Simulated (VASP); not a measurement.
Given:

```
Rh
1.0
    5.40765     0.00000     0.00000
    2.70382     4.68316     0.00000
    0.00000     0.00000    20.71061
Rh
16
Direct
  0.00000   0.00000   0.34011
  0.50000   0.00000   0.34011
  0.00000   0.50000   0.34011
  0.50000   0.50000   0.34011
  0.16667   0.16667   0.44670
  0.66667   0.16667   0.44670
  0.16667   0.66667   0.44670
  0.66667   0.66667   0.44670
  0.83333   0.33333   0.55330
  0.33333   0.33333   0.55330
  0.83333   0.83333   0.55330
  0.33333   0.83333   0.55330
  0.00000   0.00000   0.65989
  0.50000   0.00000   0.65989
  0.00000   0.50000   0.65989
  0.50000   0.50000   0.65989
```

All values below come from PBE GGA, VASP's PBE PAW potentials (set 64) (plane waves; VASP). Settings: PREC = Normal, EDIFF = 1E-5, 400 eV cut-off, 6×6×1 Γ-centred mesh, first-order Methfessel-Paxton smearing of 0.10 eV, potentials Rh.

The ions are relaxed. What does this cell relax into?

```
Rh
1.0
    5.40765     0.00000     0.00000
    2.70382     4.68316     0.00000
    0.00000     0.00000    20.71061
Rh
16
Direct
  0.00000   0.00000   0.34274
  0.50000   0.00000   0.34274
  0.00000   0.50000   0.34274
  0.50000   0.50000   0.34274
  0.16667   0.16667   0.44781
  0.66667   0.16667   0.44781
  0.16667   0.66667   0.44781
  0.66667   0.66667   0.44781
  0.83333   0.33333   0.55219
  0.33333   0.33333   0.55219
  0.83333   0.83333   0.55219
  0.33333   0.83333   0.55219
  0.00000   0.00000   0.65726
  0.50000   0.00000   0.65726
  0.00000   0.50000   0.65726
  0.50000   0.50000   0.65726
```

How much energy does the relaxation gain?

The energy (σ→0) changes by -4.6 meV/atom, in 6 ionic steps.

```tsv
step	E(σ→0) (eV)	max force (eV/Å)	pressure (GPa)	volume (Å³)
1	-109.8588	0.280	-3.01	524.49
2	-109.8892	0.209	-2.69	524.49
3	-109.9297	0.071	-1.77	524.49
4	-109.9303	0.067	-1.64	524.49
5	-109.9316	0.049	-1.64	524.49
6	-109.9317	0.003	-1.64	524.49
```

The cell is a thin slab with vacuum, built from Rh (fcc): (111) face.
